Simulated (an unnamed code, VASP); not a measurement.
**Cross-check of W5Se (Se/W(100)) between VASP and the unnamed code**

One calculation is typed for both programs; each brings its own data sets. How far apart do they land? Of the first pair: The structure shown is the start of the unnamed-code relaxation below; VASP solves that cell, so the two are compared at the walk's first step.

Method: plane waves, with VASP 6.6.1 beside it; PBE, in the unnamed code.

## 1. Starting point

The cell holds 6 atoms: 5 W and 1 Se. Cell: a = 3.160 Å, b = 3.160 Å, c = 26.090 Å, α = 90.0°, β = 90.0°, γ = 90.0°. Vacuum lies along c.

## 2. The unnamed code: relaxation, PBE

The unnamed code runs on its default PAW (the set named soft_2) files.

The two programs are compared at the cell with which this relaxation starts, whose forces are those of its first step.

The input, input.yaml:

```yaml
crystal:
  lattice:
    - [3.16, 0.0, 0.0]
    - [0.0, 3.16, 0.0]
    - [0.0, 0.0, 26.0899814035]
  atoms:
    - { symbol: W, position: [0.0, 0.0, 0.3449600006] }
    - { symbol: W, position: [0.5, 0.5, 0.4055196451] }
    - { symbol: W, position: [0.0, 0.0, 0.4660474217] }
    - { symbol: W, position: [0.5, 0.5, 0.529083778] }
    - { symbol: W, position: [0.0, 0.0, 0.5839102023] }
    - { symbol: Se, position: [0.5, 0.5, 0.6550399994] }
kpoints:
  mp_grid: { grid: [12, 12, 1] }
hamiltonian:
  xc: pbe
scf:
  occupations: { method: fermi_dirac, width: 0.1 }
  convergence: { dr2_threshold: 1.0e-08 }
efield:
  axis: 3
  dipole_correction: true
  ramp_position: 0.97
  ramp_width: 0.06
relax:
  f_tol: 0.02
  max_steps: 60
  constraints: [{ sites: [0, 1] }]
output:
  write_potential: true
  write_density: true
  volumetric_format: npy
```

Launch:

```sh
$ dft run input.yaml --threads 4 --pin off --max-ram 6144MiB --backend cpu --events-out ev --progress --plain --runs-dir out
```

Numbers of over 12 decimals in the logs are rounded to 6 here.

What it wrote:

```text
Engine: dft, aarch64-unknown-linux-gnu
Pseudopotentials: kind: paw
Pseudopotential: W, paw, valence charge 14, recommended cutoff 420 eV (normal), W.paw
Pseudopotential: Se, paw, valence charge 16, recommended cutoff 420 eV (normal), Se.paw
Functional definition: PBE
  parameter kappa = 0.804
  parameter beta = 0.066725
  exchange = pbe_x(kappa = kappa, mu = beta*pi^2/3)
  correlation = pbe_c(beta = beta)
Crystal: 6 atoms, lattice volume = 260.524 Å³
Basis set: ecut = 420 eV, 5135 PW (Γ), exchange–correlation on 48×48×360 points (8 copies of the dense FFT grid, shifted against one another)
Bands: 52, of which v1, the nominal top of the filled ones, is band 43 counted from 1 (42 counted from 0)
Symmetry: 8 space group operations
Space group: P4mm (ITA 99), of the structure as read, at distance tolerance 6.4e-5 Å
k-points: 28 of 144
Non-local potential: W, projectors of the file, l = 0: 3, l = 1: 2, l = 2: 2, l = 3: 1
Non-local potential: Se, projectors of the file, l = 0: 2, l = 1: 2, l = 2: 3, l = 3: 1
PAW form: soft (Blöchl's): semilocal exchange-correlation on the pseudo side does not see the compensation charge
PAW one-centre angular grid: W, 590 points (default); XC on 64 Gauss nodes
PAW one-centre angular grid: Se, 590 points (default); XC on 64 Gauss nodes
Initial density: superposition of atomic densities (neutral atoms: chi_scale 0, normalization atom), corrected by the library's trained network
Initial wavefunctions: pseudopotential atomic-orbital guess
Functional: x = pbe(κ = 0.804, μ = 0.219515), c = pbe(β = 0.066725)
SCF iter   1: F=—  HF=-57389.909011 eV  |F-HF|=—  |Δ(HF+E_count)|=         —  Δρ=6.10e-3  dr2=3.40e-1  ethr=1.77e-3  p=-0.015 e·Å  D=-1.06e-2 V/Å  ΔV_dip=0.28 eV  dr2_dipole=6.72e-2  V_vac-E_F(+/−)=4.49/4.22 eV  ⟨swp⟩=9.0  Hψ=6658  notcnv=0
efield: sawtooth ramp at fractional position 0.9700 (set: `efield.ramp_position`, or a place that a band, a saddle search or an elastic batch's reference lends), width 0.0600; the density the first Hamiltonian is built on has a dipole p = -0.015 e·Å; the dipole correction subtracts the counter field D = -1.06e-2 V/Å, which shifts the + side's vacuum level by +0.28 eV against the − side's; the planar-averaged density in the ramp window peaks in size at 1.4e-5 e/Å³
preconditioner: auto → LDOS  [metal: Δε(μ)=0.016 eV  Ē_g=5.335 eV  σ=0.100 eV  W_gap=0.04  n_scr=54 (ndim 8)  ℏωp=13.8 eV  f_vac=0.556  D(μ)=5.19/eV (n_scr^D=14)  β→1.0]
SCF iter   2: F=—  HF=-57389.895049 eV  |F-HF|=—  |Δ(HF+E_count)|=   1.40e-2  Δρ=3.54e-3  dr2=8.95e-2  ethr=3.95e-4  p=-0.014 e·Å  D=-9.76e-3 V/Å  ΔV_dip=0.25 eV  dr2_dipole=2.06e-3  V_vac-E_F(+/−)=4.51/4.26 eV  ⟨swp⟩=2.2  Hψ=2253  notcnv=0
SCF iter   3: F=—  HF=-57389.885736 eV  |F-HF|=—  |Δ(HF+E_count)|=   9.31e-3  Δρ=8.87e-4  dr2=4.75e-3  ethr=1.04e-4  p=-0.016 e·Å  D=-1.11e-2 V/Å  ΔV_dip=0.29 eV  dr2_dipole=2.32e-4  V_vac-E_F(+/−)=4.55/4.26 eV  ⟨swp⟩=2.2  Hψ=2216  notcnv=0
SCF iter   4: F=—  HF=-57389.885383 eV  |F-HF|=—  |Δ(HF+E_count)|=   3.53e-4  Δρ=2.45e-4  dr2=2.71e-4  ethr=5.52e-6  p=-0.016 e·Å  D=-1.09e-2 V/Å  ΔV_dip=0.28 eV  dr2_dipole=4.07e-5  V_vac-E_F(+/−)=4.55/4.26 eV  ⟨swp⟩=2.7  Hψ=2120  notcnv=0
SCF iter   5: F=—  HF=-57389.885435 eV  |F-HF|=—  |Δ(HF+E_count)|=   5.17e-5  Δρ=8.56e-5  dr2=2.14e-5  ethr=3.15e-7  p=-0.015 e·Å  D=-1.08e-2 V/Å  ΔV_dip=0.28 eV  dr2_dipole=2.70e-8  V_vac-E_F(+/−)=4.55/4.27 eV  ⟨swp⟩=2.5  Hψ=2061  notcnv=0
SCF iter   6: F=—  HF=-57389.885402 eV  |F-HF|=—  |Δ(HF+E_count)|=   3.32e-5  Δρ=3.40e-5  dr2=3.44e-6  ethr=2.48e-8  p=-0.015 e·Å  D=-1.06e-2 V/Å  ΔV_dip=0.28 eV  dr2_dipole=4.01e-7  V_vac-E_F(+/−)=4.55/4.27 eV  ⟨swp⟩=3.4  Hψ=2653  notcnv=0
SCF iter   7: F=—  HF=-57389.885485 eV  |F-HF|=—  |Δ(HF+E_count)|=   8.27e-5  Δρ=9.04e-6  dr2=6.00e-7  ethr=4.00e-9  p=-0.015 e·Å  D=-1.05e-2 V/Å  ΔV_dip=0.27 eV  dr2_dipole=1.17e-9  V_vac-E_F(+/−)=4.55/4.27 eV  ⟨swp⟩=2.4  Hψ=2294  notcnv=0
SCF iter   8: F=—  HF=-57389.885485 eV  |F-HF|=—  |Δ(HF+E_count)|=   3.15e-7  Δρ=3.06e-6  dr2=1.13e-7  ethr=6.98e-10  p=-0.015 e·Å  D=-1.05e-2 V/Å  ΔV_dip=0.27 eV  dr2_dipole=5.12e-9  V_vac-E_F(+/−)=4.55/4.27 eV  ⟨swp⟩=2.3  Hψ=2029  notcnv=0
SCF iter   9: F=—  HF=-57389.885485 eV  |F-HF|=—  |Δ(HF+E_count)|=   2.67e-8  Δρ=1.56e-6  dr2=1.93e-8  ethr=1.31e-10  p=-0.015 e·Å  D=-1.04e-2 V/Å  ΔV_dip=0.27 eV  dr2_dipole=6.00e-10  V_vac-E_F(+/−)=4.55/4.27 eV  ⟨swp⟩=2.2  Hψ=2036  notcnv=0
SCF iter  10: F=-57389.885485 eV  HF=-57389.885485 eV  |F-HF|=2.42e-9  |Δ(HF+E_count)|=   8.55e-9  Δρ=4.60e-7  dr2=1.40e-9  ethr=1.16e-11  p=-0.015 e·Å  D=-1.04e-2 V/Å  ΔV_dip=0.27 eV  dr2_dipole=1.69e-12  V_vac-E_F(+/−)=4.55/4.27 eV  ⟨swp⟩=11.0  Hψ=10384  notcnv=0
SCF 1 converged in 10 iterations: F = -57389.885485 eV  dr2 = 1.40e-9
  greatest PAW one-centre occupation: 1.000 electrons in one spin orbital (limit 2), on the Se atom at site 5 (counted from 0), in its partial waves of l = 2
[...]
SCF iter   1: F=—  HF=-57390.444512 eV  |F-HF|=—  |Δ(HF+E_count)|=         —  Δρ=3.97e-4  dr2=1.73e-3  ethr=4.13e-6  p=-0.018 e·Å  D=-1.24e-2 V/Å  ΔV_dip=0.32 eV  dr2_dipole=3.26e-4  V_vac-E_F(+/−)=4.56/4.24 eV  ⟨swp⟩=2.9  Hψ=2540  notcnv=0
efield: sawtooth ramp at fractional position 0.9700 (set: `efield.ramp_position`, or a place that a band, a saddle search or an elastic batch's reference lends), width 0.0600; the density the first Hamiltonian is built on has a dipole p = -0.018 e·Å; the dipole correction subtracts the counter field D = -1.24e-2 V/Å, which shifts the + side's vacuum level by +0.32 eV against the − side's; the planar-averaged density in the ramp window peaks in size at 6.5e-6 e/Å³
preconditioner: auto → LDOS  [metal: Δε(μ)=0.032 eV  Ē_g=5.494 eV  σ=0.100 eV  W_gap=0.08  n_scr=54 (ndim 8)  ℏωp=13.8 eV  f_vac=0.564  D(μ)=4.95/eV (n_scr^D=14)  β→1.0]
SCF iter   2: F=—  HF=-57390.444409 eV  |F-HF|=—  |Δ(HF+E_count)|=   1.03e-4  Δρ=1.10e-4  dr2=1.02e-4  ethr=2.01e-6  p=-0.018 e·Å  D=-1.24e-2 V/Å  ΔV_dip=0.32 eV  dr2_dipole=2.32e-5  V_vac-E_F(+/−)=4.56/4.24 eV  ⟨swp⟩=2.0  Hψ=1990  notcnv=0
SCF iter   3: F=—  HF=-57390.444404 eV  |F-HF|=—  |Δ(HF+E_count)|=   4.44e-6  Δρ=7.24e-5  dr2=3.28e-5  ethr=1.18e-7  p=-0.018 e·Å  D=-1.24e-2 V/Å  ΔV_dip=0.32 eV  dr2_dipole=9.60e-7  V_vac-E_F(+/−)=4.56/4.24 eV  ⟨swp⟩=2.9  Hψ=2733  notcnv=0
SCF iter   4: F=—  HF=-57390.444375 eV  |F-HF|=—  |Δ(HF+E_count)|=   2.92e-5  Δρ=1.03e-5  dr2=7.97e-7  ethr=3.82e-8  p=-0.018 e·Å  D=-1.24e-2 V/Å  ΔV_dip=0.32 eV  dr2_dipole=1.24e-7  V_vac-E_F(+/−)=4.56/4.24 eV  ⟨swp⟩=2.5  Hψ=2277  notcnv=0
SCF iter   5: F=—  HF=-57390.444460 eV  |F-HF|=—  |Δ(HF+E_count)|=   8.50e-5  Δρ=2.43e-6  dr2=1.80e-8  ethr=9.27e-10  p=-0.018 e·Å  D=-1.24e-2 V/Å  ΔV_dip=0.32 eV  dr2_dipole=2.23e-9  V_vac-E_F(+/−)=4.56/4.24 eV  ⟨swp⟩=2.7  Hψ=2265  notcnv=0
SCF iter   6: F=-57390.444460 eV  HF=-57390.444460 eV  |F-HF|=9.45e-9  |Δ(HF+E_count)|=   3.16e-8  Δρ=7.79e-7  dr2=1.88e-9  ethr=1.16e-11  p=-0.018 e·Å  D=-1.24e-2 V/Å  ΔV_dip=0.32 eV  dr2_dipole=2.42e-11  V_vac-E_F(+/−)=4.56/4.24 eV  ⟨swp⟩=11.2  Hψ=10748  notcnv=0
SCF 5 converged in 6 iterations: F = -57390.444460 eV  dr2 = 1.88e-9
relax step   5: F+E_penalty+E_count = -57390.44446004 eV  Δ(F+E_penalty+E_count) = -3.491e-4 eV  max|allowed force component| = 1.562e-2 eV/Å  Δτ_max = 0.0079 Å  (6 SCF iters, accepted)
NSCF: frozen V_eff on 28 k-points
the band table was solved once a step of the walk had ended and its energy, with any forces and stress, was formed, with the checks that follow a solve (6898 applications of the Hamiltonian). They found nothing against the state; the energy, forces and stress were not computed again (output.eigenvalues in the input reference)
WARN: The input density's exchange-correlation potential varies sharply where the density is thin. Do not read a vacuum level from v_tot or v_xc, or from such a field of the output density. On a cell that repeats whose density bears no net charge and no dipole along the vacuum's axis use v_es (v_loc + v_h of the components); under efield.dipole_correction with no amplitude use v_es + v_field, which holds any external [...]
SCF converged after 6 iterations
Free energy (F): -57390.444460 eV
Harris-Foulkes:  -57390.444460 eV  (|F-HF|=9.45e-9)
Internal energy: -57390.279466 eV  (E = F + TS)
E sigma→0 (E₀):  -57390.361963 eV
Entropy (-TS):   -0.164994 eV (-27.499 meV/atom)
Fermi energy:    5.103344 eV
Dipole field:    D = -0.012355 V/Å  (p = -0.017788 e·Å, saw-weighted, corrected)
Work function:   Φ+ = 4.5610 eV   Φ− = 4.2387 eV
Levels:          The Fermi level and band energies are counted from a zero that moves with the ramp; work functions are not
--- Per-component energies (eV) ---
  E_band       = -2065.074558
  E_kinetic    = 2361.810741
  E_local      = -121954.697651  (includes V_loc(G=0)·N_el)
  E_nonlocal   = -588.482836
  E_hartree    = 59905.189199
  E_xc         = -1434.396256
  E_vxc        = -1286.261069  (∫ρ·V_xc dr)
  E_paw        = -44724.906927  (= ΣΔE_a)
  E_vpaw       = -407.834943  (= ΣTr[D̂ρ^β])
  E_aug_tail   = -0.000894  (compensation charges beyond the density's cutoff)
  E_efield     = 0.000110  (sawtooth field / dipole correction)
  E_vefield    = 0.006086  (∫n·V_field dr)
  E_ewald      = 49045.205049
  E_smearing   = -0.164994  (= −TS)
  E_closure    = -0.000000  (closes the sum)
  Σ components = -57390.444460   (vs F -57390.444460, Δ=0.00e0)
--- Forces (eV/Å), atoms counted from 1 ---
  atom   1  W      0.00000000    -0.00000000     1.51101574
  atom   2  W     -0.00000000     0.00000000    -1.52299898
  atom   3  W      0.00000000     0.00000000     0.00026149
  atom   4  W      0.00000000    -0.00000000     0.00061882
  atom   5  W      0.00000000    -0.00000000     0.01561860
  atom   6  Se    -0.00000000     0.00000000    -0.00451860
  max |Σ_I F_I| component: 2.94e-6 eV/Å
--- Band table (eV; the first three rows and the last of 28) ---
  k-point 0: bands = [... 39 lower, 4.4488, 4.5323, 4.5323, 4.6556, 4.9064, 5.4405, 5.6572, 5.6572, ... 5 higher]
  k-point 1: bands = [... 39 lower, 4.4492, 4.6516, 4.6924, 4.7595, 4.9155, 5.1486, 5.6966, 5.8304, ... 5 higher]
  k-point 2: bands = [... 39 lower, 4.3400, 4.4337, 4.5168, 4.7180, 4.9739, 5.3762, 5.8702, 6.1162, ... 5 higher]
  k-point 27: bands = [... 39 lower, 4.5520, 4.5520, 5.7523, 6.9117, 7.0799, 7.2662, 7.2662, 7.7664, ... 5 higher]
--- Relaxed structure (5 steps of the walk, 4 accepted, 0 SCFs on fresh bases) ---
  F+E_penalty+E_count = -57390.44446004 eV   max|allowed force component| = 1.562e-2 eV/Å
  atoms:
    - { symbol: W, position: [0.0, 0.0, 0.3449600006] }
    - { symbol: W, position: [0.500000, 0.500000, 0.405520] }
    - { symbol: W, position: [1.7285038439811537e-18, 0, 0.467125] }
    - { symbol: W, position: [0.500000, 0.500000, 0.525949] }
    - { symbol: W, position: [1.0031594341788359e-17, 0, 0.590164] }
    - { symbol: Se, position: [0.500000, 0.500000, 0.646635] }
```

The job ended after 37 s (4 threads of Arm Neoverse V2, shared host; peak memory 0.74 GiB).

Reading the cycles: dr2 is the Hartree energy of the density residual (eV), the measure of convergence; HF is the Harris–Foulkes estimate of the energy, which meets the free energy F at convergence.

(Continued in part 2 of 3.)

[Lines on the potential files, build, host, timing and source positions are cut from VASP's logs without a mark.]

[Logs are printed without paths, hosts, clocks, repeated set-up lines and the standing remarks that a program may print on its own settings, such as how far it seeks lower states.]

[Hosts, paths, dates, database ids (printed as entryN), source tags and the programs' standing remarks are cut or masked in the printed files.]

[VASP runs that did not converge can be left out without a line of their own.]
